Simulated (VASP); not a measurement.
All values below come from LDA (Ceperley-Alder, Perdew-Zunger), VASP's LDA PAW potentials (set 64) (plane waves; VASP).

Input for VASP

**POSCAR**
```
MnSb
1.0
  1.9008752790  -3.2924126364   0.0000000000
  1.9008752790   3.2924126364   0.0000000000
  0.0000000000   0.0000000000   5.1393037610
Mn Sb
2 2
Direct
  0.0000000000   0.0000000000   0.5000000000
  0.0000000000   0.0000000000   0.0000000000
  0.3333330000   0.6666670000   0.2500000000
  0.6666670000   0.3333330000   0.7500000000
```

**INCAR**
```
# general
SYSTEM  = MnSb
PREC    = Accurate
ENCUT   = 500
LREAL   = .FALSE.
LASPH   = .TRUE.

# electronic loop
EDIFF   = 1E-6
NELM    = 100
ALGO    = Normal
LMAXMIX = 4

# smearing
ISMEAR  = 1
SIGMA   = 0.1

# spin
ISPIN   = 2
MAGMOM  = 2.1 2.1 -0.1 -0.1

# ions
IBRION  = 2
NSW     = 40
ISIF    = 3
EDIFFG  = -0.02
PSTRESS = 200

# output
LWAVE   = .FALSE.
LCHARG  = .FALSE.
LORBIT  = 10
```

File KPOINTS:
```
Automatic mesh
0
Gamma
9 9 6
0 0 0
```

POTCAR, in this order: Mn_pv Sb (LDA.64 set). Program: vasp_std.

Output of the run:

OSZICAR:
```
...
DAV:   8    -0.288218157520E+02    0.25230E-06   -0.47752E-06  4336   0.223E-02
   7 F= -.21569564E+02 E0= -.21568755E+02  d E =-.160893E+00  mag=     0.0002
       N       E                     dE             d eps       ncg     rms          rms(c)
DAV:   1    -0.288471533979E+02   -0.25337E-01   -0.21916E-01  4960   0.403E+00    0.738E-01
DAV:   2    -0.288423185743E+02    0.48348E-02   -0.41634E-02  5072   0.219E+00    0.541E-01
DAV:   3    -0.288392886948E+02    0.30299E-02   -0.18217E-02  4944   0.152E+00    0.216E-01
DAV:   4    -0.288385355312E+02    0.75316E-03   -0.18775E-03  5152   0.376E-01    0.458E-02
DAV:   5    -0.288385059353E+02    0.29596E-04   -0.14433E-04  4928   0.995E-02    0.209E-02
DAV:   6    -0.288385016890E+02    0.42463E-05   -0.96988E-06  5168   0.292E-02    0.115E-02
DAV:   7    -0.288385018423E+02   -0.15323E-06   -0.16860E-06  3224   0.133E-02
   8 F= -.21580810E+02 E0= -.21579993E+02  d E =-.112456E-01  mag=     0.0001
       N       E                     dE             d eps       ncg     rms          rms(c)
DAV:   1    -0.289605561021E+02   -0.12205E+00   -0.20066E+00  4944   0.121E+01    0.226E+00
DAV:   2    -0.289162160679E+02    0.44340E-01   -0.40254E-01  5088   0.676E+00    0.165E+00
DAV:   3    -0.288878137887E+02    0.28402E-01   -0.16993E-01  4912   0.465E+00    0.631E-01
DAV:   4    -0.288811715433E+02    0.66422E-02   -0.15775E-02  5168   0.112E+00    0.140E-01
DAV:   5    -0.288808386040E+02    0.33294E-03   -0.14222E-03  4912   0.299E-01    0.604E-02
DAV:   6    -0.288808023338E+02    0.36270E-04   -0.91869E-05  5040   0.931E-02    0.377E-02
DAV:   7    -0.288808022355E+02    0.98297E-07   -0.21240E-05  5120   0.461E-02    0.775E-03
DAV:   8    -0.288808016216E+02    0.61396E-06   -0.19241E-06  3504   0.148E-02
   9 F= -.21607761E+02 E0= -.21607371E+02  d E =-.381970E-01  mag=     0.0000
       N       E                     dE             d eps       ncg     rms          rms(c)
DAV:   1    -0.292599333943E+02   -0.37913E+00   -0.82150E+00  4896   0.245E+01    0.470E+00
DAV:   2    -0.290594498247E+02    0.20048E+00   -0.16646E+00  5088   0.138E+01    0.331E+00
DAV:   3    -0.289527715482E+02    0.10668E+00   -0.70378E-01  4912   0.941E+00    0.132E+00
DAV:   4    -0.289231564940E+02    0.29615E-01   -0.73091E-02  5136   0.258E+00    0.271E-01
DAV:   5    -0.289216908436E+02    0.14657E-02   -0.66858E-03  4928   0.603E-01    0.122E-01
DAV:   6    -0.289215794495E+02    0.11139E-03   -0.36132E-04  5344   0.183E-01    0.893E-02
DAV:   7    -0.289215667839E+02    0.12666E-04   -0.12020E-04  5024   0.109E-01    0.196E-02
DAV:   8    -0.289215637427E+02    0.30412E-05   -0.20027E-05  4912   0.476E-02    0.628E-03
DAV:   9    -0.289215633909E+02    0.35182E-06   -0.20711E-06  3696   0.142E-02
  10 F= -.21622273E+02 E0= -.21622205E+02  d E =-.527094E-01  mag=     0.0000
       N       E                     dE             d eps       ncg     rms          rms(c)
DAV:   1    -0.289319826644E+02   -0.10419E-01   -0.34166E-01  4832   0.494E+00    0.863E-01
DAV:   2    -0.289238913232E+02    0.80913E-02   -0.54929E-02  5152   0.247E+00    0.643E-01
DAV:   3    -0.289199398379E+02    0.39515E-02   -0.23671E-02  4944   0.173E+00    0.274E-01
DAV:   4    -0.289186147323E+02    0.13251E-02   -0.36297E-03  5136   0.507E-01    0.527E-02
DAV:   5    -0.289185826746E+02    0.32058E-04   -0.22426E-04  4928   0.131E-01    0.246E-02
DAV:   6    -0.289185724850E+02    0.10190E-04   -0.13230E-05  5200   0.331E-02    0.130E-02
DAV:   7    -0.289185714932E+02    0.99174E-06   -0.24984E-06  3808   0.149E-02
  11 F= -.21624143E+02 E0= -.21624049E+02  d E =-.545788E-01  mag=     0.0000
       N       E                     dE             d eps       ncg     rms          rms(c)
DAV:   1    -0.290088642318E+02   -0.90292E-01   -0.40487E-01  4800   0.813E+00    0.173E+00
DAV:   2    -0.290236216842E+02   -0.14757E-01   -0.52524E-01  4864   0.790E+00    0.179E+00
DAV:   3    -0.289789944846E+02    0.44627E-01   -0.16716E-01  4864   0.452E+00    0.233E-01
DAV:   4    -0.289785627468E+02    0.43174E-03   -0.69085E-03  4688   0.431E-01    0.993E-02
DAV:   5    -0.289784321916E+02    0.13056E-03   -0.42116E-04  5072   0.202E-01    0.495E-02
DAV:   6    -0.289784300290E+02    0.21626E-05   -0.38078E-05  4928   0.601E-02    0.134E-02
DAV:   7    -0.289784275305E+02    0.24985E-05   -0.10594E-05  5040   0.293E-02    0.568E-03
DAV:   8    -0.289784275158E+02    0.14641E-07   -0.70206E-07  2336   0.715E-03
  12 F= -.21638994E+02 E0= -.21638887E+02  d E =-.148515E-01  mag=    -0.0000
       N       E                     dE             d eps       ncg     rms          rms(c)
DAV:   1    -0.294137093840E+02   -0.43528E+00   -0.36410E+00  4784   0.244E+01    0.519E+00
DAV:   2    -0.295861957890E+02   -0.17249E+00   -0.51593E+00  4880   0.244E+01    0.566E+00
DAV:   3    -0.291403714529E+02    0.44582E+00   -0.16142E+00  4864   0.137E+01    0.693E-01
DAV:   4    -0.291374140565E+02    0.29574E-02   -0.64875E-02  4768   0.129E+00    0.380E-01
DAV:   5    -0.291357841905E+02    0.16299E-02   -0.63820E-03  5040   0.841E-01    0.113E-01
DAV:   6    -0.291357606758E+02    0.23515E-04   -0.38573E-04  4816   0.201E-01    0.366E-02
DAV:   7    -0.291357468757E+02    0.13800E-04   -0.67576E-05  5288   0.761E-02    0.130E-02
DAV:   8    -0.291357467832E+02    0.92489E-07   -0.52617E-06  4560   0.175E-02
  13 F= -.21660254E+02 E0= -.21660128E+02  d E =-.361108E-01  mag=     0.0000
       N       E                     dE             d eps       ncg     rms          rms(c)
DAV:   1    -0.291572179951E+02   -0.21471E-01   -0.55500E-02  4800   0.298E+00    0.643E-01
DAV:   2    -0.291594817309E+02   -0.22637E-02   -0.73569E-02  4864   0.294E+00    0.675E-01
DAV:   3    -0.291530725369E+02    0.64092E-02   -0.24021E-02  4864   0.170E+00    0.867E-02
DAV:   4    -0.291530159211E+02    0.56616E-04   -0.99500E-04  4688   0.162E-01    0.375E-02
DAV:   5    -0.291529979886E+02    0.17933E-04   -0.55651E-05  5024   0.725E-02    0.198E-02
DAV:   6    -0.291529979488E+02    0.39868E-07   -0.50861E-06  4752   0.217E-02
  14 F= -.21660528E+02 E0= -.21660403E+02  d E =-.363855E-01  mag=     0.0000
       N       E                     dE             d eps       ncg     rms          rms(c)
DAV:   1    -0.291596855182E+02   -0.66875E-02   -0.71603E-03  4800   0.107E+00    0.233E-01
DAV:   2    -0.291599847851E+02   -0.29927E-03   -0.96692E-03  4864   0.107E+00    0.245E-01
DAV:   3    -0.291591415879E+02    0.84320E-03   -0.31717E-03  4864   0.619E-01    0.318E-02
DAV:   4    -0.291591349571E+02    0.66308E-05   -0.13173E-04  4688   0.585E-02    0.137E-02
DAV:   5    -0.291591326224E+02    0.23348E-05   -0.74241E-06  4928   0.266E-02    0.728E-03
DAV:   6    -0.291591327204E+02   -0.98081E-07   -0.63235E-07  2368   0.793E-03
  15 F= -.21660502E+02 E0= -.21660376E+02  d E =-.363588E-01  mag=     0.0000
       N       E                     dE             d eps       ncg     rms          rms(c)
DAV:   1    -0.291580924458E+02    0.10402E-02   -0.35667E-04  4816   0.206E-01    0.424E-02
DAV:   2    -0.291580948180E+02   -0.23722E-05   -0.24993E-04  4984   0.178E-01    0.382E-02
DAV:   3    -0.291580735537E+02    0.21264E-04   -0.85394E-05  4904   0.101E-01    0.804E-03
DAV:   4    -0.291580727534E+02    0.80035E-06   -0.49737E-06  4368   0.143E-02
  16 F= -.21660519E+02 E0= -.21660393E+02  d E =-.172181E-04  mag=    -0.0000
       N       E                     dE             d eps       ncg     rms          rms(c)
DAV:   1    -0.291550519229E+02    0.30216E-02   -0.31317E-03  4832   0.607E-01    0.128E-01
DAV:   2    -0.291550738914E+02   -0.21968E-04   -0.22584E-03  4960   0.533E-01    0.115E-01
DAV:   3    -0.291548820057E+02    0.19189E-03   -0.77440E-04  4880   0.306E-01    0.245E-02
DAV:   4    -0.291548746196E+02    0.73861E-05   -0.45419E-05  4800   0.425E-02    0.727E-03
DAV:   5    -0.291548741141E+02    0.50549E-06   -0.19684E-06  3824   0.133E-02
  17 F= -.21660552E+02 E0= -.21660425E+02  d E =-.501996E-04  mag=    -0.0000
```

**OUTCAR**
```
------------------------ aborting loop because EDIFF is reached ----------------------------------------
  FORCE on cell =-STRESS in cart. coord.  units (eV):
  Direction    XX          YY          ZZ          XY          YZ          ZX
  --------------------------------------------------------------------------------------
  Total        7.5167713      7.5167720      7.4487184     -0.0000000      0.0000000     -0.0000000
  in kB      200.5990964    200.5991170    198.7829775     -0.0000000      0.0000000     -0.0000000
  external PRESSURE =      -0.0062697 kB  Pullay stress =     200.0000000 kB
  volume of cell :       60.04
      direct lattice vectors                 reciprocal lattice vectors
     1.940676915 -3.361351191 -0.000000000     0.257642061 -0.148749706  0.000000000
     1.940676915  3.361351191 -0.000000000     0.257642061  0.148749706  0.000000000
    -0.000000000 -0.000000000  4.601673704     0.000000000 -0.000000000  0.217312236
 POSITION                                       TOTAL-FORCE (eV/Angst)
 -----------------------------------------------------------------------------------
     -0.00000     -0.00000      2.30084        -0.000000     -0.000000     -0.000000
      0.00000     -0.00000     -0.00000         0.000000     -0.000000     -0.000000
      1.94068      1.12045      1.15042         0.000000      0.000000      0.000000
      1.94068     -1.12045      3.45126        -0.000000      0.000000     -0.000000
 -----------------------------------------------------------------------------------
    total drift:                                0.000000      0.000000      0.000000
  FREE ENERGIE OF THE ION-ELECTRON SYSTEM (eV)
  ---------------------------------------------------
  free  energy   TOTEN  =       -29.1548741141 eV

  energy  without entropy=      -29.1544944037  energy(sigma->0) =      -29.15474754
  enthalpy is  TOTEN    =       -21.6605519462 eV   P V=        7.4943221680

 total charge

# of ion       s       p       d       tot
------------------------------------------
    1        0.380   6.396   5.434  12.210
    2        0.380   6.396   5.434  12.210
    3        1.120   1.402   0.122   2.644
    4        1.120   1.402   0.122   2.644
--------------------------------------------------
tot          3.001  15.595  11.112  29.708

 magnetization (x)

# of ion       s       p       d       tot
------------------------------------------
    1       -0.000  -0.000  -0.000  -0.000
    2       -0.000  -0.000  -0.000  -0.000
    3        0.000  -0.000   0.000  -0.000
    4        0.000  -0.000   0.000  -0.000
--------------------------------------------------
tot         -0.000  -0.000  -0.000  -0.000

 reached required accuracy - stopping structural energy minimisation
```
(Selected blocks of OUTCAR.)

**CONTCAR**
```
MnSb
   1.00000000000000
     1.9406769149872760   -3.3613511908987186   -0.0000000000000000
     1.9406769149872760    3.3613511908987186   -0.0000000000000000
    -0.0000000000000000   -0.0000000000000000    4.6016737043715921
  Mn              Sb
     2     2
Direct
     0.0000000000000000    0.0000000000000000    0.5000000000000000
     0.0000000000000000    0.0000000000000000    0.0000000000000000
     0.3333330000000032    0.6666669999999968    0.2500000000000000
     0.6666669999999968    0.3333330000000032    0.7500000000000000
```

Energy and stress use the plane-wave basis of the starting cell.

The compound is MnSb in the NiAs type structure. This run relaxes it under an external pressure of 20 GPa. It starts ferromagnetic but loses its moments on the way, so the final cell and energy are those of a nonmagnetic state. Whether a magnetic state lies lower at this pressure isn't tested here: that takes a fresh start with moments in the final cell. Symmetry was kept, so distortions that lower it aren't found.
